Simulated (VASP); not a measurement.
## CdTe: what each functional gives, and what it costs

How does the gap of CdTe depend on the functional? The levels: LDA, PBE, r2SCAN, TB-mBJ, LAK, HSE06, HSEsol, HSE03, PBE-EpsX, r2SCANh, PBE + SOC, HSE06 + SOC and TB-mBJ + SOC. LASPH is on for some levels and off for others; the table marks which. The start is a cell from a database of measured crystal structures.

Main program and level: VASP 6.6.1; LDA; plane waves and PAW (Cd, Te), in the first sound run; inputs show where later runs differ.

## Step 1: The structure

The structure is cubic, space group F-43m (No. 216). The conventional cell has a = 6.480 Å, b = 6.480 Å, c = 6.480 Å, α = 90.00°, β = 90.00°, γ = 90.00°. Nearest to Cd lie 4 Te at 2.81 Å. Nearest to Te lie 4 Cd at 2.81 Å. Farther neighbours and most contacts between anions are not listed.

## Step 2: Bands with LDA, k 4×4×4

Levels along the symmetry lines show where the bands peak and cross; KPOINTS_OPT computes them in the converged potential. LDA, the lowest rung, knows the local density alone.

Contents of INCAR:

```
SYSTEM = CdTe
PREC = Accurate
ENCUT = 400
EDIFF = 1E-06
NELM = 100
ISMEAR = 0
SIGMA = 0.02
LREAL = .FALSE.
ALGO = Normal
GGA = CA
NBANDS = 21
LORBIT = 11
LWAVE = .FALSE.
LCHARG = .FALSE.
KPAR = 4
```

Contents of POSCAR:

```
CdTe
1.0
    0.0000000000      3.2400000000      3.2400000000
    3.2400000000      0.0000000000      3.2400000000
    3.2400000000      3.2400000000      0.0000000000
Cd Te
1 1
Direct
    0.0000000000      0.0000000000      0.0000000000
    0.2500000000      0.2500000000      0.2500000000
```

Contents of KPOINTS:

```
Automatic mesh
0
Gamma
4 4 4
0 0 0
```

Contents of KPOINTS_OPT:

```
Line mode
16
Line-mode
Reciprocal
  0.00000000   0.00000000   0.00000000 GAMMA
  0.50000000   0.00000000   0.50000000 X

  0.50000000   0.00000000   0.50000000 X
  0.50000000   0.25000000   0.75000000 W

  0.50000000   0.25000000   0.75000000 W
  0.37500000   0.37500000   0.75000000 K

  0.37500000   0.37500000   0.75000000 K
  0.00000000   0.00000000   0.00000000 GAMMA

  0.00000000   0.00000000   0.00000000 GAMMA
  0.50000000   0.50000000   0.50000000 L

  0.50000000   0.50000000   0.50000000 L
  0.62500000   0.25000000   0.62500000 U

  0.62500000   0.25000000   0.62500000 U
  0.50000000   0.25000000   0.75000000 W

  0.50000000   0.25000000   0.75000000 W
  0.50000000   0.50000000   0.50000000 L

  0.50000000   0.50000000   0.50000000 L
  0.37500000   0.37500000   0.75000000 K

  0.62500000   0.25000000   0.62500000 U
  0.50000000   0.00000000   0.50000000 X
```

Potentials, in the order of the species: Cd and Te (PBE family, release 64).

Run with:

```sh
$ mpirun -np 4 vasp_std
```

Numbers of over 12 decimals in the logs are rounded to 6 here.

Output:

```text
[banner, memory and clock lines left out]
running    4 mpi-ranks, on    1 nodes
 distrk:  each k-point on    1 cores,    4 groups
 distr:  one band on    1 cores,    1 groups

 POSCAR found type information on POSCAR CdTe
 POSCAR found :  2 types and       2 ions
|                                                                             |
|               ----> ADVICE to this user running VASP <----                  |
|                                                                             |
|     You enforced a specific xc type in the INCAR file but a different       |
|     [... a line on the potential file left out ...]
|     I HOPE YOU KNOW WHAT YOU ARE DOING!                                     |
|                                                                             |

 LDA part: xc-table for (Slater(with rela. corr.)+CA(PZ))
 , standard interpolation
 POSCAR, INCAR and KPOINTS ok, starting setup
 FFT: planning ... GRIDC
 FFT: planning ... GRID_SOFT
 FFT: planning ... GRID
 WAVECAR not read
 entering main loop
       N       E                     dE             d eps       ncg     rms          rms(c)
DAV:   1     0.898099086426E+02    0.89810E+02   -0.69718E+03   336   0.602E+02
DAV:   2    -0.282243932091E+01   -0.92632E+02   -0.87115E+02   371   0.177E+02
DAV:   3    -0.629854917783E+01   -0.34761E+01   -0.34616E+01   401   0.354E+01
DAV:   4    -0.633022689119E+01   -0.31678E-01   -0.31673E-01   444   0.299E+00
DAV:   5    -0.633046987506E+01   -0.24298E-03   -0.24298E-03   411   0.206E-01    0.513E+00
DAV:   6    -0.603417141063E+01    0.29630E+00   -0.42643E-01   392   0.747E+00    0.430E+00
DAV:   7    -0.601268679155E+01    0.21485E-01   -0.90839E-02   386   0.165E+00    0.189E+00
DAV:   8    -0.600993815029E+01    0.27486E-02   -0.98845E-03   376   0.859E-01    0.411E-01
DAV:   9    -0.600963658469E+01    0.30157E-03   -0.62580E-04   404   0.234E-01    0.100E-01
DAV:  10    -0.600963095220E+01    0.56325E-05   -0.88192E-05   376   0.682E-02    0.566E-02
DAV:  11    -0.600963711666E+01   -0.61645E-05   -0.19724E-05   381   0.198E-02    0.222E-02
DAV:  12    -0.600963577877E+01    0.13379E-05   -0.24067E-06   381   0.875E-03    0.147E-02
DAV:  13    -0.600963573778E+01    0.40990E-07   -0.27773E-07   233   0.204E-03
   1 F= -.60096357E+01 E0= -.60096357E+01  d E =-.310705E-39
 Start KPOINTS_OPT (optional k-point list driver)
k-point batch [1-8\160]
       N       E                     dE             ncg
DAV:   1     0.211740304466E+03   -0.53225E+03      344
DAV:   2    -0.534890742935E+03   -0.74663E+03      381
DAV:   3    -0.564535646313E+03   -0.29645E+02      381
DAV:   4    -0.564753688659E+03   -0.21804E+00      420
DAV:   5    -0.564756387454E+03   -0.26988E-02      411
DAV:   6    -0.564756459198E+03   -0.71743E-04      396
DAV:   7    -0.564756461516E+03   -0.23184E-05      387
DAV:   8    -0.564756461581E+03   -0.64374E-07      273
[...]
k-point batch [153-160\160]
       N       E                     dE             ncg
DAV:   1     0.743471485059E+02   -0.40155E+04      360
DAV:   2    -0.618145608285E+03   -0.69249E+03      389
DAV:   3    -0.642473194133E+03   -0.24328E+02      404
DAV:   4    -0.642704072918E+03   -0.23088E+00      462
DAV:   5    -0.642705069911E+03   -0.99699E-03      412
DAV:   6    -0.642705091523E+03   -0.21612E-04      454
DAV:   7    -0.642705092097E+03   -0.57398E-06      345
```

It took 13 s on 4 MPI ranks of Intel Xeon Platinum 8559C (Emerald Rapids), shared host; peak memory 0.63 GiB.

The logs omit lines about the potential files and the build; timing stands in the text.

From OUTCAR (step 2):

```text
ion  position               nearest neighbor table
   1  0.000  0.000  0.000-   2 2.81   2 2.81   2 2.81   2 2.81
   2  0.250  0.250  0.250-   1 2.81   1 2.81   1 2.81   1 2.81

  LATTYP: Found a face centered cubic cell.
 ALAT       =     6.4800000000

 Subroutine GETGRP returns: Found 24 space group operations
 (whereof 24 operations were pure point group operations)

The static configuration has the point symmetry T_d .

 Found      8 irreducible k-points:

   k-points           NKPTS =      8   k-points in BZ     NKDIM =      8   number of bands    NBANDS=     21

   dimension x,y,z NGX =    30 NGY =   30 NGZ =   30
   dimension x,y,z NGXF=    60 NGYF=   60 NGZF=   60

   ENCUT  =  400.0 eV  29.40 Ry    5.42 a.u.   7.47  7.47  7.47*2*pi/ulx,y,z

   NELECT =      18.0000    total number of electrons

 k-points in reciprocal lattice and weights: Automatic mesh
   0.00000000  0.00000000  0.00000000       0.016
   0.25000000  0.00000000  0.00000000       0.125
   0.50000000  0.00000000  0.00000000       0.062
   0.25000000  0.25000000  0.00000000       0.094
   0.50000000  0.25000000  0.00000000       0.375
  -0.25000000  0.25000000  0.00000000       0.188
   0.50000000  0.50000000  0.00000000       0.047
  -0.25000000  0.50000000  0.25000000       0.094

 average (electrostatic) potential at core
       1 -39.0347       2 -91.2018

 E-fermi :   2.2762

 k-point     1 :       0.0000    0.0000    0.0000
  band No.  band energies     occupation
    ...
      5      -5.9528      2.00000
      6      -5.9528      2.00000
      7       2.0935      2.00000
      8       2.0935      2.00000
      9       2.0935      2.00000
     10       2.6255      0.00000
     11       6.5679      0.00000
     12       6.5679      0.00000
     13       6.5679      0.00000
     14       9.2777      0.00000
    ...

 k-point     2 :       0.2500    0.0000    0.0000
  band No.  band energies     occupation
    ...
      5      -5.9532      2.00000
      6      -5.9532      2.00000
      7      -0.7226      2.00000
      8       1.6526      2.00000
      9       1.6526      2.00000
     10       3.9008      0.00000
     11       7.1249      0.00000
     12       7.1249      0.00000
     13       7.2935      0.00000
     14      10.1442      0.00000
    ...

 k-point     3 :       0.5000    0.0000    0.0000
  band No.  band energies     occupation
    ...
      5      -5.9433      2.00000
      6      -5.6020      2.00000
      7      -2.4385      2.00000
      8       1.2992      2.00000
      9       1.2992      2.00000
     10       3.7237      0.00000
     11       7.1656      0.00000
     12       7.1656      0.00000
     13       8.9296      0.00000
     14      10.5253      0.00000
    ...

  Total       -0.4701562     -0.4701562     -0.4701562      0.0000000      0.0000000      0.0000000
  in kB      -11.0735714    -11.0735714    -11.0735714      0.0000000      0.0000000      0.0000000
  external PRESSURE =     -11.0735714 kB  Pullay stress =       0.0000000 kB

  energy-cutoff  :      400.00
  volume of cell :       68.02
      direct lattice vectors                 reciprocal lattice vectors
     0.000000000  3.240000000  3.240000000    -0.154320988  0.154320988  0.154320988
     3.240000000  0.000000000  3.240000000     0.154320988 -0.154320988  0.154320988
     3.240000000  3.240000000  0.000000000     0.154320988  0.154320988 -0.154320988

 POSITION                                       TOTAL-FORCE (eV/Angst)
 -----------------------------------------------------------------------------------
      0.00000      0.00000      0.00000         0.000000      0.000000     -0.000000
      1.62000      1.62000      1.62000        -0.000000     -0.000000      0.000000
 -----------------------------------------------------------------------------------
    total drift:                                0.000000      0.000000      0.000000

  FREE ENERGIE OF THE ION-ELECTRON SYSTEM (eV)
  ---------------------------------------------------
  free  energy   TOTEN  =        -6.0096357378 eV

  energy  without entropy=       -6.0096357378  energy(sigma->0) =       -6.00963574

 total charge
# of ion       s       p       d       tot
------------------------------------------
    1        0.474   0.326   9.527  10.327
    2        1.354   2.054   0.021   3.428
--------------------------------------------------
tot          1.828   2.379   9.548  13.755

[... 3 further parts left out ...]
```

Spin-orbit coupling is off here; it can split and shift levels that hold much weight on Cd and Te by tenths of an eV or more. The PAW data sets were made with PBE, though LDA sets exist; this is a small mismatch.

Numbers from this step:

| Item | Value |
| --- | --- |
| SCF cycles | 13 |
| electrons | 18 |
| bands | 21 |
| irreducible k-points | 8 |
| symmetry operations | 24 |
| free energy (TOTEN) | -6.010 eV |
| Fermi energy | 2.276 eV |
| pressure | -1.107 GPa |
| metallic, judged on the points sampled | no |
| least gap on mesh and path | 0.5319 eV |
| least direct gap on mesh and path | 0.5319 eV |
| valence top at k | 0, 0, 0 |
| conduction bottom at k | 0, 0, 0 |
| least direct gap at k | 0, 0, 0 |

The electronic bands at the labelled points (eV, zero at the valence-band top; v1 is the highest filled band, c1 the lowest empty one):

| point | v4 | v3 | v2 | v1 | c1 | c2 | c3 | c4 |
| --- | --- | --- | --- | --- | --- | --- | --- | --- |
| Γ | -8.05 | 0.00 | 0.00 | 0.00 | 0.53 | 4.47 | 4.47 | 4.47 |
| 0.47 of the way | -8.03 | -2.58 | -1.02 | -1.02 | 2.80 | 3.18 | 6.16 | 6.16 |
| X | -7.56 | -4.41 | -1.91 | -1.91 | 2.41 | 2.52 | 8.64 | 8.98 |
| 0.53 of the way | -7.51 | -4.35 | -2.18 | -2.11 | 3.22 | 3.26 | 7.15 | 7.28 |
| W | -7.47 | -4.29 | -2.38 | -2.26 | 4.15 | 4.53 | 5.39 | 6.13 |
| 0.47 of the way | -7.49 | -4.30 | -2.54 | -1.92 | 3.41 | 4.41 | 6.12 | 6.62 |
| K | -7.51 | -4.31 | -2.62 | -1.58 | 2.73 | 4.39 | 7.17 | 7.35 |
| 0.47 of the way | -7.95 | -3.27 | -1.69 | -0.53 | 2.76 | 4.84 | 5.24 | 5.29 |
| Γ | -8.05 | 0.00 | 0.00 | 0.00 | 0.53 | 4.47 | 4.47 | 4.47 |
| 0.53 of the way | -8.05 | -3.00 | -0.48 | -0.48 | 1.80 | 5.06 | 5.06 | 5.37 |
| L | -7.70 | -4.53 | -0.79 | -0.79 | 1.63 | 5.07 | 5.07 | 6.84 |
| 0.47 of the way | -7.63 | -4.39 | -1.87 | -1.08 | 2.67 | 4.62 | 5.78 | 6.79 |
| U | -7.51 | -4.31 | -2.62 | -1.58 | 2.73 | 4.39 | 7.17 | 7.35 |
| 0.47 of the way | -7.50 | -4.30 | -2.56 | -1.85 | 3.27 | 4.41 | 6.28 | 6.72 |
| W | -7.47 | -4.29 | -2.38 | -2.26 | 4.15 | 4.53 | 5.39 | 6.13 |
| 0.47 of the way | -7.59 | -4.33 | -2.21 | -1.37 | 3.20 | 4.43 | 5.84 | 7.14 |
| L | -7.70 | -4.53 | -0.79 | -0.79 | 1.63 | 5.07 | 5.07 | 6.84 |
| 0.47 of the way | -7.63 | -4.39 | -1.87 | -1.08 | 2.67 | 4.62 | 5.78 | 6.79 |
| K | -7.51 | -4.31 | -2.62 | -1.58 | 2.73 | 4.39 | 7.17 | 7.35 |
| jump to U | -7.51 | -4.31 | -2.62 | -1.58 | 2.73 | 4.39 | 7.17 | 7.35 |
| 0.53 of the way | -7.54 | -4.39 | -2.18 | -1.83 | 2.52 | 3.02 | 7.98 | 8.42 |
| X | -7.56 | -4.41 | -1.91 | -1.91 | 2.41 | 2.52 | 8.64 | 8.98 |

Of the projections kept (Cd, Te), the largest for each band there, as a share of the weight inside these atoms' spheres; weight between the spheres isn't counted:

| point | v4 | v3 | v2 | v1 | c1 | c2 | c3 | c4 |
| --- | --- | --- | --- | --- | --- | --- | --- | --- |
| Γ | Cd 1.00 | Te 0.82 | Te 0.82 | Te 0.82 | Cd 0.56 | Cd 0.72 | Cd 0.72 | Cd 0.72 |
| X | Cd 0.88 | Cd 0.57 | Te 0.79 | Te 0.79 | Cd 0.61 | Cd 0.61 | Te 0.82 | Te 0.53 |
| W | Cd 0.88 | Cd 0.56 | Te 0.75 | Te 0.78 | Te 0.56 | Te 0.73 | Cd 0.64 | Cd 0.53 |
| K | Cd 0.88 | Cd 0.55 | Te 0.76 | Te 0.79 | Cd 0.60 | Te 0.61 | Te 0.57 | Te 0.56 |
| Γ | Cd 1.00 | Te 0.82 | Te 0.82 | Te 0.82 | Cd 0.56 | Cd 0.72 | Cd 0.72 | Cd 0.72 |
| L | Cd 0.92 | Te 0.54 | Te 0.80 | Te 0.80 | Cd 0.63 | Cd 0.60 | Cd 0.60 | Te 0.73 |

The electronic bands as a text plot (rows in eV, shown from -8.0 to 6.5 only):

```
    6.2 |            +++   +           +     +  +++        ++
    5.6 |   +        ++    ++ +       +     +    ++++++   +
    5.0 | ++             ++++++++    +++++++ +         +++  +
    4.4 |+           ++++     +++++++       + +++++++++   ++ +
    3.8 | ++        +++                          + ++         +
    3.2 |   +++    +   +  +++                   +    +         +
    2.6 |   ++++++++    ++   ++             ++++      +   +++++++
    2.0 |  +                   +     +++   +           + +
    1.4 | +                     +   +   +++             +
    0.8 |+                       +++
    0.2 |*                      ****
   -0.4 |***                 ***** ******
   -1.0 | * **            *** ***        *****       *******
   -1.6 |  *  ****     ***   *      *       * ***  ** *   * *****
   -2.2 |   *     ******   ** **     *       *   *****     ** **
   -2.9 |    *          ***           *       ***            *
   -3.5 |     *              *         *
   -4.1 |      **   *********           *    *********     ****
   -4.7 |        ***                     ****         *****    **
   -5.3 |
   -5.9 |
   -6.5 |
   -7.1 |
   -7.7 |    *****************         **************************
         Γ       X    W  K        Γ      L     U  W     L   K|U X
```

The gap is 0.53 eV, direct at Γ.

(Continued in part 2 of 9.)

[Lines on the potential files, build, host, timing and source positions are cut from VASP's logs without a mark.]

[Logs are printed without paths, hosts, clocks, repeated set-up lines and the standing remarks that a program may print on its own settings, such as how far it seeks lower states.]

[Hosts, paths, dates, database ids (printed as entryN), source tags and the programs' standing remarks are cut or masked in the printed files.]

[A measured line is paired with the nearest computed mode of its activity, which favours agreement.]

[In band tables of VASP the shares of atoms and orbitals are scaled to a sum of 1 inside the atoms' spheres.]
